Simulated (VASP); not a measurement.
A 71-atom supercell of AlN (wurtzite) holds N vacancy in charge state -2. It is relaxed twice, with the total moment held at 1 and at 3 μB. Level of theory: PBE GGA, VASP's PBE PAW potentials (set 64) (plane waves; VASP 6.6.1). Numerical set-up: PREC = Normal, LREAL = Auto, ISYM = 0, NELECT = 285.0, EDIFF = 1E-5, 400 eV cut-off, 1×1×1 Γ-centred mesh, Gaussian smearing of 0.050 eV, potentials Al N.

The cell is charged, with a uniform compensating background. The supercell is sampled at Γ alone, which is coarse: total energies, pressure and levels can be off, energies of defects by several tenths of an eV.

### Question
Which spin state lies lower, and by how much?

### Answer
The state with 1 μB lies lower, by 0.29 eV.

The cell is a supercell with a defect, built from AlN (wurtzite).
